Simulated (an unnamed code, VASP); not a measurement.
# TiS2 in two plane-wave programs, part 2 of 2

Wanted: the spread between two codes on one cell, functional and k mesh. The cell is taken from a series of runs on this material, whose earlier steps may have relaxed, scaled, displaced or heated it; both programs get it as it stands.

VASP 6.6.1 and the unnamed code.

So far: The starting structure; VASP: zone-centre phonons, LDA, pair 1.

**3. The unnamed code: zone-centre phonons, LDA, pair 1**

Level of this step: the unnamed code beside VASP: Kohn-Sham DFT, plane waves, LDA (unnamed code).

The unnamed code runs on its PAW soft_1 files.

The same cell, functional (in two slightly different forms), mesh and smearing now go to the unnamed code, which takes its cutoff from its data sets.

The input, input.yaml:

```yaml
crystal:
  lattice:
    - [3.3200996716, 0.0, 0.0]
    - [-1.6600498358, 2.8177848455, 0.0]
    - [0.0, 0.0, 29.504]
  atoms:
    - { symbol: Ti, position: [0.0, 0.0, 0.3389370933] }
    - { symbol: S, position: [0.3349165502, 0.6698331004, 0.3874263505] }
    - { symbol: S, position: [0.6650834498, 0.3301668996, 0.2904478361] }
  periodic: [true, true, false]
kpoints:
  mp_grid: { grid: [15, 15, 1] }
hamiltonian:
  xc: lda
  pseudopotentials: { kind: paw, paw: { folder: soft_1 }, xc_functional: pbe }
scf:
  occupations: { method: methfessel_paxton, width: 0.2 }
output:
  eigenvalues: true
phonons:
  method: dfpt
```

The run is started by

```
> dft run input.yaml --threads 4 --pin off --max-ram 16384MiB --backend cpu --events-out ev --progress --plain --runs-dir out
```

Numbers of over 12 decimals in the logs are rounded to 6 here.

Log:

```text
Warning: crystal.symmetry: narrowed to the stabiliser of the run's FFT grids — unitary ops 4 → 2. A phonons.method: dfpt run fills in the rows of the dynamical matrix that it does not solve by its symmetry operations, which is exact only for operations that map its FFT grids onto themselves: filled in by any other, the frequencies could depend on the order in which like atoms are typed, or, by more than the grids' own error, on where the crystal sits among the grids' points. Excluded: 2 operations. The run can therefore solve more perturbations, solve them on more k-points, or both, and cost more. [rest of the remark cut]
Engine: dft, aarch64-unknown-linux-gnu
Pseudopotentials: kind: paw
Pseudopotential: Ti, paw, valence charge 12, recommended cutoff 420 eV (normal), soft_1/Ti.paw
Pseudopotential: S, paw, valence charge 6, recommended cutoff 420 eV (normal), soft_1/S.paw
Functional definition: SPW92
  exchange = slater_x
  correlation = pw_c
Crystal: 3 atoms, lattice volume = 276.020 Å³
Basis set: ecut = 420 eV, 5479 PW (Γ), exchange–correlation on 48×48×400 points (8 copies of the dense FFT grid, shifted against one another)
Bands: 16, of which v1, the nominal top of the filled ones, is band 12 counted from 1 (11 counted from 0)
Symmetry: 4 space group operations
k-points: 64 of 225 (irreducible under 2 space group operations, time reversal used)
Non-local potential: Ti, projectors of the file, l = 0: 3, l = 1: 2, l = 2: 3, l = 3: 1
Non-local potential: S, projectors of the file, l = 0: 2, l = 1: 2, l = 2: 1
PAW form: soft (Blöchl's): semilocal exchange-correlation on the pseudo side does not see the compensation charge
PAW frozen core: Ti, regenerated for the run's functional, and the local potential with it (the file was generated under x = pbe(κ = 0.804, μ = 0.219515), c = pbe(β = 0.066725))
PAW frozen core: S, regenerated for the run's functional, and the local potential with it (the file was generated under x = pbe(κ = 0.804, μ = 0.219515), c = pbe(β = 0.066725))
PAW one-centre angular grid: Ti, 590 points (default); XC on 64 Gauss nodes
PAW one-centre angular grid: S, 110 points (default); XC on 64 Gauss nodes
Initial density: superposition of atomic densities (neutral atoms: chi_scale 0, normalization atom)
Initial wavefunctions: pseudopotential atomic-orbital guess
Functional: x = slater, c = lda
SCF iter   1: F=—  HF=-4194.225481 eV  |F-HF|=—  |Δ(HF+E_count)|=         —  Δρ=2.91e-2  dr2=3.03e0  ethr=3.10e-3  ⟨swp⟩=16.6  Hψ=10725  notcnv=0
preconditioner: auto → LDOS  [insulator: Δε(μ)=0.288 eV  Ē_g=7.885 eV  σ=0.200 eV  W_gap=0.89  n_scr=16 (ndim 8)  ℏωp=8.9 eV  f_vac=0.761  D(μ)=0.12/eV (n_scr^D=2)  ε∞_Penn≈2.3  β→1.0]
SCF iter   2: F=—  HF=-4196.276021 eV  |F-HF|=—  |Δ(HF+E_count)|=    2.05e0  S|Δr|=    0.00e0  Δρ=7.59e-2  dr2=2.11e1  ethr=3.10e-3  ⟨swp⟩=5.3  Hψ=3824  notcnv=0  recentre
SCF iter   3: F=—  HF=-4193.401062 eV  |F-HF|=—  |Δ(HF+E_count)|=    2.87e0  S|Δr|=    0.00e0  Δρ=1.14e-2  dr2=4.50e-1  ethr=3.10e-3  ⟨swp⟩=5.3  Hψ=3730  notcnv=0
SCF iter   4: F=—  HF=-4193.305660 eV  |F-HF|=—  |Δ(HF+E_count)|=   9.54e-2  S|Δr|=    0.00e0  Δρ=2.99e-3  dr2=2.72e-2  ethr=1.87e-3  ⟨swp⟩=2.6  Hψ=2016  notcnv=0
SCF iter   5: F=—  HF=-4193.302567 eV  |F-HF|=—  |Δ(HF+E_count)|=   3.09e-3  S|Δr|=    0.00e0  Δρ=5.12e-4  dr2=4.70e-4  ethr=1.13e-4  ⟨swp⟩=3.1  Hψ=2184  notcnv=0
SCF iter   6: F=—  HF=-4193.302439 eV  |F-HF|=—  |Δ(HF+E_count)|=   1.29e-4  S|Δr|=    0.00e0  Δρ=9.40e-5  dr2=1.01e-5  ethr=1.96e-6  ⟨swp⟩=3.3  Hψ=2323  notcnv=0
SCF iter   7: F=—  HF=-4193.302444 eV  |F-HF|=—  |Δ(HF+E_count)|=   4.92e-6  S|Δr|=    0.00e0  Δρ=2.03e-5  dr2=1.49e-6  ethr=4.21e-8  ⟨swp⟩=3.2  Hψ=2196  notcnv=0
SCF iter   8: F=—  HF=-4193.302351 eV  |F-HF|=—  |Δ(HF+E_count)|=   9.24e-5  S|Δr|=    0.00e0  Δρ=4.97e-6  dr2=1.44e-7  ethr=6.20e-9  ⟨swp⟩=3.2  Hψ=1912  notcnv=0
SCF iter   9: F=—  HF=-4193.302351 eV  |F-HF|=—  |Δ(HF+E_count)|=   3.17e-8  S|Δr|=    0.00e0  Δρ=1.25e-6  dr2=5.59e-9  ethr=6.00e-10  ⟨swp⟩=3.0  Hψ=2016  notcnv=0
SCF iter  10: F=—  HF=-4193.302351 eV  |F-HF|=—  |Δ(HF+E_count)|=   9.17e-9  S|Δr|=    0.00e0  Δρ=1.11e-7  dr2=3.16e-11  ethr=2.33e-11  ⟨swp⟩=3.0  Hψ=2022  notcnv=0
SCF iter  11: F=-4193.302351 eV  HF=-4193.302351 eV  |F-HF|=3.20e-10  |Δ(HF+E_count)|=   1.75e-9  S|Δr|=    0.00e0  Δρ=3.51e-8  dr2=4.32e-12  ethr=1.00e-12  ⟨swp⟩=16.0  Hψ=9442  notcnv=0
SCF 1 converged in 11 iterations: F = -4193.302351 eV  dr2 = 4.32e-12
  greatest PAW one-centre occupation: 0.998 electrons in one spin orbital (limit 2), on the Ti atom at site 0 (counted from 0), in its partial waves of l = 0
DFPT response loops at Γ: preconditioner auto → none (partly filled bands, converged f_vac=0.770); β = 0.50; Broyden in place of MSR1
SCF converged after 11 iterations
Stability not checked: this state was not tested for a lower state beside it, because cold or Methfessel-Paxton smearing, or corrected tetrahedra, fill the levels in a way that the test cannot read (fill_not_monotonic; see scf.lower_state_search)
Free energy (F): -4193.302351 eV
Harris-Foulkes:  -4193.302351 eV  (|F-HF|=3.20e-10)
Internal energy: -4193.302949 eV  (E = F + TS)
E sigma→0 (E₀):  -4193.302501 eV
Entropy (-TS):   0.000598 eV (0.199 meV/atom)
Fermi energy:    -5.929024 eV
Step filling:    the computed levels leave a gap of 0.0035 eV = 0.0 smearing widths at the electron count; against every level under it full and every level over it empty, smearing changes F+E_penalty+E_count by -1.124 meV and its σ→0 estimate by -1.274 meV
--- Per-component energies (eV) ---
  E_band       = -539.826426
  E_kinetic    = 493.697559
  E_local      = -35080.061118  (includes V_loc(G=0)·N_el)
  E_nonlocal   = 135.209675
  E_hartree    = 17208.659666
  E_xc         = -292.541419
  E_vxc        = -312.215308  (∫ρ·V_xc dr)
  E_paw        = -2146.768409  (= ΣΔE_a)
  E_vpaw       = -193.776319  (= ΣTr[D̂ρ^β])
  E_aug_tail   = -0.000079  (compensation charges beyond the density's cutoff)
  E_ewald      = 15487.868829
  E_core_change = 0.632346  (= ΣΔE_core)
  E_smearing   = 0.000598  (= −TS)
  E_closure    = 0.000000  (closes the sum)
  Σ components = -4193.302351   (vs F -4193.302351, Δ=0.00e0)
--- Band table (eV; the first three rows and the last of 64) ---
  k-point 0: bands = [... 8 lower, -8.4832, -7.5309, -5.6233, -5.4839, -5.3942, -5.2831, -4.8624, -1.9109]
  k-point 1: bands = [... 8 lower, -8.6007, -7.3151, -6.1100, -6.0397, -5.1141, -4.9919, -4.6914, -2.0938]
  k-point 2: bands = [... 8 lower, -8.5499, -7.1006, -6.9816, -6.5082, -5.1751, -4.5727, -4.4070, -2.5159]
  k-point 63: bands = [... 8 lower, -9.0122, -8.8244, -8.5434, -7.6298, -4.8280, -4.2744, -3.8673, -2.8314]
--- Phonons (Γ-DFPT): 9 representative perturbations + reference, on 64 of 225 k-points (Σ response iterations 44) ---
  ASR residual: 4.280e-5 → 0.000e0 eV/Å²; symmetrization residual: 1.343e-5 eV/Å²
  The last average, over the group as it would stand without the narrowing to the FFT grids, took up to 2.422e-6 eV/Å² of the zone centre's force constants
  ASR residual per site (eV/Å²): 2.31e-5 4.27e-5 4.28e-5
  Γ frequencies (cm⁻¹): 0.00 0.00 0.00 166.11 180.00 244.76 246.31 335.38 397.04
  non-analytic LO–TO correction: not included (Born effective charges unavailable; polar crystals: no LO–TO splitting at Γ)
```

The job ended after 89 s (4 threads of Arm Neoverse V1, shared host; peak memory 1.2 GiB).

**4. Differences**

Known differences besides the potentials themselves: the unnamed code cuts the interaction across the vacuum, VASP repeats the sheet without a dipole correction; the cutoff is 420 eV in the unnamed code and 500 eV in VASP; VASP's log shows a relativistic correction to its local exchange, the unnamed code's none. Total energies have different zeros and are not compared.

Compared:

```tsv
quantity	unnamed code	VASP	difference
optical mode 1 (cm⁻¹)	166.1	165.7	+0.25 %
optical mode 2 (cm⁻¹)	180.0	180.5	-0.30 %
optical mode 3 (cm⁻¹)	244.8	244.4	+0.15 %
optical mode 4 (cm⁻¹)	246.3	245.8	+0.22 %
optical mode 5 (cm⁻¹)	335.4	335.1	+0.07 %
optical mode 6 (cm⁻¹)	397.0	397.1	-0.01 %
```

Modes are paired by rising frequency, not by their patterns, so a pair may set unlike modes beside each other; they are those without the splitting of longitudinal modes. Where the cell holds vacuum, a pressure given here is an average over it and none of the material.

**5. VASP: zone-centre phonons, LDA, pair 2**

Second derivatives magnify differences that forces hide, and they need a tight electronic threshold.

The input, INCAR:

```
SYSTEM = TiS2
PREC = Accurate
ENCUT = 500
EDIFF = 1E-08
NELM = 120
ISMEAR = 1
SIGMA = 0.2
LREAL = .FALSE.
ALGO = Normal
GGA = PW92
NBANDS = 18
LASPH = .TRUE.
LORBIT = 11
LWAVE = .FALSE.
LCHARG = .FALSE.
ISIF = 2
IBRION = 8
GGA_COMPAT = .FALSE.
NELMDL = -8
KPAR = 2
```

The input, POSCAR:

```
TiS2
1.0
    3.2868986748      0.0000000000      0.0000000000
   -1.6434493374      2.8752906586      0.0000000000
    0.0000000000      0.0000000000     29.5040000000
Ti S
1 2
Direct
    0.0000000000      0.0000000000      0.3389370933
    0.3325895204      0.6651790407      0.3871631969
    0.6674104796      0.3348209593      0.2907109897
```

The input, KPOINTS:

```
Automatic mesh
0
Gamma
15 15 1
0 0 0
```

Potentials, in the order of the species: Ti_sv and S (LDA family, release 64).

The run is started by

```
> mpirun -np 2 vasp_std
```

Log:

```text
[banner, memory and clock lines left out]
running    2 mpi-ranks, on    1 nodes
[...]
[... a notice as in an earlier step ...]

 LDA part: xc-table for (Slater(with rela. corr.)+PW92), standard interpolation
 POSCAR, INCAR and KPOINTS ok, starting setup
[...]
entering main loop
       N       E                     dE             d eps       ncg     rms          rms(c)
DAV:   1     0.175859922159E+03    0.17586E+03   -0.10685E+04  2816   0.987E+02
DAV:   2     0.154574225960E+01   -0.17431E+03   -0.16995E+03  3038   0.246E+02
DAV:   3    -0.240208846526E+02   -0.25567E+02   -0.25310E+02  3898   0.875E+01
DAV:   4    -0.251719763623E+02   -0.11511E+01   -0.11493E+01  3174   0.182E+01
[...]
DAV:  30    -0.218292359980E+02   -0.13427E-06   -0.44524E-10  1798   0.125E-04    0.128E-04
DAV:  31    -0.218292360196E+02   -0.21627E-07   -0.11837E-10  1786   0.113E-04    0.713E-05
DAV:  32    -0.218292360259E+02   -0.63060E-08    0.16574E-10  1468   0.501E-05
   1 F= -.21829236E+02 E0= -.21829565E+02  d E =0.986681E-03
[...]
RMM:  15    -0.967455473677E-01   -0.16395E-07   -0.19900E-08  6274   0.114E-04    0.431E-06
RMM:  16    -0.967455782872E-01   -0.30920E-07   -0.42626E-07  6177   0.780E-05    0.149E-06
RMM:  17    -0.967455785406E-01   -0.25335E-09    0.15230E-08  6182   0.567E-05    0.166E-06
 first order change of Fermi-energy   0.18583E-01
 force on displaced ion       2 direction 2 :   0.000  -4.353   0.093
 Linear response progress:
  Degree of freedom:   6/  6
       N       E                     dE             d eps       ncg     rms          rms(c)
RMM:   1    -0.170467842697E+00   -0.17047E+00   -0.17382E-01  5694   0.211E+00
RMM:   2    -0.151019014393E+00    0.19449E-01   -0.12646E-02  4696   0.646E-01    0.189E-01
RMM:   3    -0.151379420318E+00   -0.36041E-03   -0.15107E-03  4404   0.274E-01    0.140E-01
RMM:   4    -0.151473443984E+00   -0.94024E-04   -0.76288E-04  4648   0.214E-01    0.736E-02
[...]
RMM:  17    -0.151575788121E+00    0.66691E-07   -0.38300E-07  5926   0.128E-04    0.224E-05
RMM:  18    -0.151575804651E+00   -0.16530E-07   -0.30352E-07  5987   0.929E-05    0.127E-05
RMM:  19    -0.151575808134E+00   -0.34829E-08   -0.78850E-08  5313   0.871E-05    0.942E-06
 first order change of Fermi-energy  -0.38064E+00
 force on displaced ion       2 direction 3 :  -0.000   0.114 -10.457
 Linear response finished
```

Hardware: 2 MPI ranks of AMD EPYC 9R45 (Zen 5), shared host.

From OUTCAR (step 5):

```text
  Total        0.4566548      0.0654572     -0.0130605      0.0000000     -0.0002983      0.0000000
  in kB        2.6239143      0.3761133     -0.0750448      0.0000000     -0.0017139      0.0000000
  external PRESSURE =       0.9749943 kB  Pullay stress =       0.0000000 kB

 POSITION                                       TOTAL-FORCE (eV/Angst)
 -----------------------------------------------------------------------------------
      0.00000      0.00000     10.00000         0.000000     -0.000000      0.000000
      0.00000      1.91258     11.42286        -0.000000     -0.000164      0.004936
      1.64345      0.96271      8.57714         0.000000      0.000164     -0.004936
 -----------------------------------------------------------------------------------
    total drift:                               -0.000000     -0.000000      0.000013

[... 1 part as in an earlier step ...]

[... 1 further part left out ...]
```

**6. The unnamed code: zone-centre phonons, LDA, pair 2**

The same cell, functional (in two slightly different forms), mesh and smearing now go to the unnamed code, which takes its cutoff from its data sets.

The cell is taken from a series of runs on this material, whose earlier steps may have relaxed, scaled, displaced or heated it; both programs get it as it stands.

input.yaml, the sections that differ from step 3:

```yaml
crystal:
  lattice:
    - [3.2868986748, 0.0, 0.0]
    - [-1.6434493374, 2.8752906586, 0.0]
    - [0.0, 0.0, 29.504]
  atoms:
    - { symbol: Ti, position: [0.0, 0.0, 0.3389370933] }
    - { symbol: S, position: [0.3325895204, 0.6651790407, 0.3871631969] }
    - { symbol: S, position: [0.6674104796, 0.3348209593, 0.2907109897] }
  periodic: [true, true, false]
# kpoints, hamiltonian, scf, output, phonons: as in step 3
```

The run is started by

```
> dft run input.yaml --threads 4 --pin off --max-ram 16384MiB --backend cpu --events-out ev --progress --plain --runs-dir out
```

Log:

```text
[...]
Crystal: 3 atoms, lattice volume = 278.836 Å³
Basis set: ecut = 420 eV, 5539 PW (Γ), exchange–correlation on 48×48×400 points (8 copies of the dense FFT grid, shifted against one another)
Bands: 16, of which v1, the nominal top of the filled ones, is band 12 counted from 1 (11 counted from 0)
Symmetry: 4 space group operations
[...]
k-point 2: bands = [... 8 lower, -8.5007, -7.2170, -7.0241, -6.4105, -5.2636, -4.5685, -4.4039, -2.5971]
  k-point 63: bands = [... 8 lower, -8.9528, -8.8247, -8.5759, -7.6433, -4.8931, -4.3395, -3.8246, -2.9056]
[...]
ASR residual: 2.229e-5 → 0.000e0 eV/Å²; symmetrization residual: 1.381e-5 eV/Å²
[...]
ASR residual per site (eV/Å²): 2.23e-5 2.02e-5 2.07e-5
  Γ frequencies (cm⁻¹): 0.00 0.00 0.00 172.03 179.83 245.63 246.51 333.96 393.24
[...]
[key lines of the parts left out:]
SCF converged after 12 iterations
Free energy (F): -4193.309728 eV
Fermi energy:    -5.939566 eV
```

Wall time 90 s (4 threads of Arm Neoverse V1, shared host); peak memory 1.2 GiB.

**7. Differences**

Compared:

```tsv
quantity	unnamed code	VASP	difference
optical mode 1 (cm⁻¹)	172.0	171.5	+0.30 %
optical mode 2 (cm⁻¹)	179.8	180.3	-0.24 %
optical mode 3 (cm⁻¹)	245.6	244.9	+0.30 %
optical mode 4 (cm⁻¹)	246.5	246.1	+0.19 %
optical mode 5 (cm⁻¹)	334.0	333.5	+0.13 %
optical mode 6 (cm⁻¹)	393.2	393.2	+0.01 %
```

Modes are paired by rising frequency, not by their patterns, so a pair may set unlike modes beside each other; they are those without the splitting of longitudinal modes. Where the cell holds vacuum, a pressure given here is an average over it and none of the material.

**8. Results**

- r.m.s. difference of the optical zone-centre modes, each program's sorted by frequency (zone-centre phonons, LDA, pair 1): 0.40 cm⁻¹
- r.m.s. difference of the optical zone-centre modes, each program's sorted by frequency (zone-centre phonons, LDA, pair 2): 0.48 cm⁻¹

The r.m.s. difference of the optical zone-centre modes, each program's sorted by frequency is 0.40 cm⁻¹ (zone-centre phonons, LDA, pair 1). How closely two codes agree says nothing of how well the functional describes the real material.

[Lines on the potential files, build, host, timing and source positions are cut from VASP's logs without a mark.]

[Logs are printed without paths, hosts, clocks, repeated set-up lines and the standing remarks that a program may print on its own settings, such as how far it seeks lower states.]

[Hosts, paths, dates, database ids (printed as entryN), source tags and the programs' standing remarks are cut or masked in the printed files.]

[VASP runs that did not converge can be left out without a line of their own.]
